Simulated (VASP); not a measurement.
# LuBi (zincblende type) (F-43m) in VASP: single point with LDA

Aim: the single point of LuBi (zincblende type) with LDA.

Program: VASP 6.6.1. These are calculated values, not measurements. Logs are shortened: lines on timing, memory, paths and dates and some standing lists are left out, and cuts for length are marked.

## 1. The cell of the first run

The structure is cubic, space group F-43m (No. 216). The conventional cell has a = 6.604 Å, b = 6.604 Å, c = 6.604 Å, α = 90.00°, β = 90.00°, γ = 90.00°. Lu (site symmetry -43m) has 4 Bi at 2.86 Å within 3.8 Å. Bi (site symmetry -43m) has 4 Lu at 2.86 Å within 3.8 Å.

## 2. Single point, LDA (36.00 Å³/atom)

The input, INCAR:

```
PREC     = Accurate       # precision mode
ENCUT    = 520            # plane-wave cutoff, eV
EDIFF    = 1E-6           # SCF threshold, eV
ISMEAR   = -1             # smearing method
SIGMA    = 0.08           # smearing width, eV
LREAL    = False          # projectors in reciprocal space
LASPH    = True           # aspherical terms in the spheres
NELM     = 100            # most SCF steps
ALGO     = Normal         # electronic algorithm
ISIF     = 2              # what is computed and relaxed
LWAVE    = False          # write WAVECAR
LCHARG   = True           # write CHGCAR
GGA      = CA             # functional
LELF     = True           # ELF
LVHAR    = True         
NBANDS   = 27             # bands
```

The input, KPOINTS:

```
Automatic mesh
0
Gamma
  12 12 12
```

The input, POSCAR:

```
LuBi
1.0
    0.0000000000      3.3018380050      3.3018380050
    3.3018380050      0.0000000000      3.3018380050
    3.3018380050      3.3018380050      0.0000000000
Lu Bi
1 1
Direct
    0.0000000000      0.0000000000      0.0000000000
    0.2500000000      0.2500000000      0.2500000000
```

Potentials or basis: VASP PAW PBE potentials, release 64 (Lu, Bi_d).

Launch:

```bash
> cat potpaw_PBE.64/Lu/POTCAR potpaw_PBE.64/Bi_d/POTCAR > POTCAR
> mpirun -np 1 vasp_std > vasp.out
```

OUTCAR:

```text
PREC = Accurate
   ENCUT = 520
   EDIFF = 1E-6
   ISMEAR = -1
   LREAL = False
   LASPH = True
   NELM = 100
   ISIF = 2
   GGA = CA

 ion  position               nearest neighbor table
   1  0.000  0.000  0.000-   2 2.86   2 2.86   2 2.86   2 2.86
   2  0.250  0.250  0.250-   1 2.86   1 2.86   1 2.86   1 2.86

  LATTYP: Found a face centered cubic cell.
 ALAT       =     6.6036760100

  Lattice vectors:

 A1 = (   0.0000000000,   3.3018380050,   3.3018380050)
 A2 = (   3.3018380050,   0.0000000000,   3.3018380050)
 A3 = (   3.3018380050,   3.3018380050,   0.0000000000)

Analysis of symmetry for initial positions (statically):
=====================================================================
 Subroutine PRICEL returns:
 Original cell was already a primitive cell.

 Routine SETGRP: Setting up the symmetry group for a
 face centered cubic supercell.

 Subroutine GETGRP returns: Found 24 space group operations
 (whereof 24 operations were pure point group operations)
 out of a pool of 48 trial point group operations.

The static configuration has the point symmetry T_d .

Analysis of symmetry for dynamics (positions and initial velocities):
=====================================================================
 Subroutine PRICEL returns:
 Original cell was already a primitive cell.

 Routine SETGRP: Setting up the symmetry group for a
 face centered cubic supercell.

 Subroutine GETGRP returns: Found 24 space group operations
 (whereof 24 operations were pure point group operations)
 out of a pool of 48 trial point group operations.

The dynamic configuration has the point symmetry T_d .

 Subroutine INISYM returns: Found 24 space group operations
 (whereof 24 operations are pure point group operations),
 and found     1 'primitive' translations

----------------------------------------------------------------------------------------

                                     Primitive cell

  volume of cell :      71.9942

  direct lattice vectors                    reciprocal lattice vectors
     0.000000000  3.301838005  3.301838005    -0.151430809  0.151430809  0.151430809
     3.301838005  0.000000000  3.301838005     0.151430809 -0.151430809  0.151430809
     3.301838005  3.301838005  0.000000000     0.151430809  0.151430809 -0.151430809

  length of vectors
     4.669504087  4.669504087  4.669504087     0.262285855  0.262285855  0.262285855

  position of ions in fractional coordinates (direct lattice)
     0.000000000  0.000000000  0.000000000
     0.250000000  0.250000000  0.250000000

  ion indices of the primitive-cell ions
   primitive index   ion index
                 1           1
                 2           2

----------------------------------------------------------------------------------------

 KPOINTS: Automatic mesh

Automatic generation of k-mesh.
 Grid dimensions read from file:
 generate k-points for:   12   12   12

 Generating k-lattice:

  Cartesian coordinates                     Fractional coordinates (reciprocal lattice)
    -0.012619234  0.012619234  0.012619234     0.083333333  0.000000000  0.000000000
     0.012619234 -0.012619234  0.012619234     0.000000000  0.083333333  0.000000000
     0.012619234  0.012619234 -0.012619234     0.000000000  0.000000000  0.083333333

  Length of vectors
     0.021857155  0.021857155  0.021857155

  Shift w.r.t. Gamma in fractional coordinates (k-lattice)
     0.000000000  0.000000000  0.000000000

 Subroutine IBZKPT returns following result:
 ===========================================

 Found     72 irreducible k-points:

 Following reciprocal coordinates:
            Coordinates               Weight
  0.000000  0.000000  0.000000      1.000000
  0.083333  0.000000  0.000000      8.000000
  0.166667  0.000000  0.000000      8.000000
  0.250000  0.000000  0.000000      8.000000
  0.333333  0.000000  0.000000      8.000000
  0.416667  0.000000  0.000000      8.000000
[... 16 lines left out ...]
  0.500000  0.166667  0.000000     24.000000
 -0.416667  0.166667  0.000000     24.000000
 [... further k-points ...]
   k-points           NKPTS =     72   k-points in BZ     NKDIM =     72   number of bands    NBANDS=     27
   number of dos      NEDOS =    301   number of ions     NIONS =      2
   total plane-waves  NPLWV =  46656
   dimension x,y,z NGX =    36 NGY =   36 NGZ =   36
   dimension x,y,z NGXF=    72 NGYF=   72 NGZF=   72
   ions per type =               1   1
   NGX,Y,Z   is equivalent  to a cutoff of  12.82, 12.82, 12.82 a.u.
   NGXF,Y,Z  is equivalent  to a cutoff of  25.63, 25.63, 25.63 a.u.
 SYSTEM =  unknown system
   PREC   = accura    normal or accurate (medium, high low for compatibility)
   ISTART =      0    job   : 0-new  1-cont  2-samecut
   ICHARG =      2    charge: 1-file 2-atom 10-const
   ISPIN  =      1    spin polarized calculation?
   LNONCOLLINEAR =      F non collinear calculations
   LSORBIT =      F    spin-orbit coupling
   LASPH  =      T    aspherical Exc in radial PAW
   ENCUT  =  520.0 eV  38.22 Ry    6.18 a.u.   8.68  8.68  8.68*2*pi/ulx,y,z
   NELM   =    100;   NELMIN=  2; NELMDL= -5     # of ELM steps
   EDIFF  = 0.1E-05   stopping-criterion for ELM
   LREAL  =      F    real-space projection
   EDIFFG = 0.1E-04   stopping-criterion for IOM
   NSW    =      0    number of steps for IOM
   IBRION =     -1    ionic relax: 0-MD 1-quasi-New 2-CG
   NFREE  =      0    steps in history (QN), initial steepest desc. (CG)
   ISIF   =      2    stress and relaxation
   ISYM   =      2    0-nonsym 1-usesym 2-fastsym
   POTIM  = 0.5000    time-step for ionic-motion
   TEBEG  =    0.0;   TEEND  =   0.0 temperature during run
   PSTRESS=    0.0 pullay stress
   NELECT =      40.0000    total number of electrons
   NUPDOWN=      -1.0000    fix difference up-down
   EMIN   =  10.00;   EMAX   =-10.00  energy-range for DOS
   EFERMI =   0.00;   METHOD = LEGACY
   ISMEAR =    -1;   SIGMA  =   0.08  broadening in eV -4-tet -1-fermi 0-gaus
   EFERMI_NEDOS =   21; number of points for ismear=-14 and -15
   IALGO  =     38    algorithm
   IMIX   =      4    mixing-type and parameters
     AMIX     =   0.40;   BMIX     =  1.00
     AMIX_MAG =   1.60;   BMIX_MAG =  1.00
  volume/ion in A,a.u.               =      36.00       242.92
  Fermi-wavevector in a.u.,A,eV,Ry     =   1.345847  2.543282 24.644294  1.811305
  Thomas-Fermi vector in A             =   2.473727
   LORBIT       =      0    0 simple, 1 ext, 2 COOP (PROOUT), +10 PAW based schemes
   GGA     = CA    functional components
   LHFCALC =     F    Hartree Fock is set to
   AEXX    =    0.0000 exact exchange contribution
   IVDW    =     0    specifies the selected vdW correction
   LEPSILON=     F    determine dielectric tensor
   LRPA    =     F    only Hartree local field effects (RPA)
 non-spin polarized calculation
  energy-cutoff  :      520.00
  volume of cell :       71.99
 maximum number of plane-waves:      1964
   NGX = 17   NGY = 17   NGZ = 17

 number of electron      40.0000000 magnetization

 Free energy of the ion-electron system (eV)
  ---------------------------------------------------
  ext. energy  EPLUGINS =         0.00000000
  ---------------------------------------------------
  free energy    TOTEN  =       -10.10974259 eV

  energy without entropy =      -10.10968252  energy(sigma->0) =      -10.10971256

 E-fermi :   2.9337     XC(G=0):  -9.5174

 val. band max:        2.2458286596   @ k =   0.5000   0.5000   0.0000
 cond. band min:       3.4826961483   @ k =   0.5000   0.5000   0.0000
 fundamental gap:      1.2368674887
 Fermi energy:         2.9336669880

 k-point     1 :       0.0000    0.0000    0.0000
  band No.  band energies     occupation
      1     -53.2850      2.00000
      2     -24.1948      2.00000
      3     -24.1948      2.00000
      4     -24.1948      2.00000
      5     -18.4906      2.00000
      6     -18.4906      2.00000
[... 19 lines left out ...]
     26       9.4304      0.00000
     27      10.1103      0.00000

 k-point     2 :       0.0833    0.0000    0.0000
  band No.  band energies     occupation
      1     -53.2849      2.00000
      2     -24.1953      2.00000
      3     -24.1947      2.00000
      4     -24.1947      2.00000
      5     -18.4937      2.00000
      6     -18.4935      2.00000
[... 19 lines left out ...]
     26       9.4406      0.00000
     27       9.8578      0.00000

 k-point     3 :       0.1667    0.0000    0.0000
  band No.  band energies     occupation
      1     -53.2849      2.00000
      2     -24.1968      2.00000
      3     -24.1944      2.00000
      4     -24.1944      2.00000
      5     -18.5022      2.00000
      6     -18.4971      2.00000
[... 19 lines left out ...]
     26       9.1607      0.00000
     27       9.5175      0.00000

 k-point     4 :       0.2500    0.0000    0.0000
  band No.  band energies     occupation
      1     -53.2848      2.00000
      2     -24.1989      2.00000
      3     -24.1939      2.00000
      4     -24.1939      2.00000
      5     -18.5138      2.00000
      6     -18.5002      2.00000
[... 19 lines left out ...]
     26       8.5862      0.00000
     27       9.4916      0.00000

 k-point     5 :       0.3333    0.0000    0.0000
  band No.  band energies     occupation
      1     -53.2847      2.00000
      2     -24.2009      2.00000
      3     -24.1935      2.00000
      4     -24.1935      2.00000
      5     -18.5253      2.00000
      6     -18.5023      2.00000
[... 19 lines left out ...]
     26       7.9313      0.00000
     27      10.0494      0.00000

 k-point     6 :       0.4167    0.0000    0.0000
  band No.  band energies     occupation
      1     -53.2846      2.00000
      2     -24.2023      2.00000
      3     -24.1932      2.00000
      4     -24.1932      2.00000
      5     -18.5337      2.00000
      6     -18.5035      2.00000
[... 444 lines left out ...]
      1     -53.2847      2.00000
      2     -24.2006      2.00000
      3     -24.1940      2.00000
      4     -24.1933      2.00000
      5     -18.5222      2.00000
      6     -18.5053      2.00000
[... 19 lines left out ...]
     26       8.2638      0.00000
     27       9.7367      0.00000

 k-point    22 :       0.4167    0.1667    0.0000
  band No.  band energies     occupation
      1     -53.2846      2.00000
      2     -24.2015      2.00000
      3     -24.1943      2.00000
      4     -24.1930      2.00000
      5     -18.5298      2.00000
      6     -18.5092      2.00000
[... 19 lines left out ...]
     26       8.0042      0.00000
     27      10.4388      0.00000

 k-point    23 :       0.5000    0.1667    0.0000
  band No.  band energies     occupation
      1     -53.2846      2.00000
      2     -24.2018      2.00000
      3     -24.1948      2.00000
      4     -24.1928      2.00000
      5     -18.5348      2.00000
      6     -18.5111      2.00000
[... 19 lines left out ...]
     26       7.7942      0.00000
     27      11.3251      0.00000

 k-point    24 :      -0.4167    0.1667    0.0000
  band No.  band energies     occupation
      1     -53.2846      2.00000
      2     -24.2015      2.00000
      3     -24.1951      2.00000
      4     -24.1929      2.00000
      5     -18.5352      2.00000
      6     -18.5111      2.00000
[... 19 lines left out ...]
     26       7.7341      0.00000
     27      11.0341      0.00000

 [... further k-points ...]

------------------------ aborting loop because EDIFF is reached ----------------------------------------

  FORCE on cell =-STRESS in cart. coord.  units (eV):
  Direction    XX          YY          ZZ          XY          YZ          ZX
  --------------------------------------------------------------------------------------
  -------------------------------------------------------------------------------------
  Total        1.9283370      1.9283370      1.9283370      0.0000000      0.0000000      0.0000000
  in kB       42.9137272     42.9137272     42.9137272      0.0000000      0.0000000      0.0000000
  external PRESSURE =      42.9137272 kB  Pullay stress =       0.0000000 kB

 VOLUME and BASIS-vectors are now :
 -----------------------------------------------------------------------------
  energy-cutoff  :      520.00
  volume of cell :       71.99
      direct lattice vectors                 reciprocal lattice vectors
     0.000000000  3.301838005  3.301838005    -0.151430809  0.151430809  0.151430809
     3.301838005  0.000000000  3.301838005     0.151430809 -0.151430809  0.151430809
     3.301838005  3.301838005  0.000000000     0.151430809  0.151430809 -0.151430809

 POSITION                                       TOTAL-FORCE (eV/Angst)
 -----------------------------------------------------------------------------------
      0.00000      0.00000      0.00000         0.000000      0.000000      0.000000
      1.65092      1.65092      1.65092        -0.000000     -0.000000     -0.000000
 -----------------------------------------------------------------------------------
    total drift:                                0.000001      0.000001      0.000000

  FREE ENERGIE OF THE ION-ELECTRON SYSTEM (eV)
  ---------------------------------------------------
  free  energy   TOTEN  =       -10.1097425923 eV

  energy  without entropy=      -10.1096825207  energy(sigma->0) =      -10.10971256
```

Run time: 2.1 min. Hardware: 1 thread of AMD EPYC 7R13 (Zen 3), shared host; peak memory 0.25 GiB.

Results:

```yaml
Free_energy: -10.1097 eV
Pressure: 4.3 GPa
Band_gap_on_the_k_mesh: 1.24 eV
```

Caveat: the cell stands under pressure; the PAW data sets were made with another functional, which shifts forces and pressure a little; spin-orbit coupling is left out, which moves the levels of the heavy elements. A k mesh can miss the band edges.
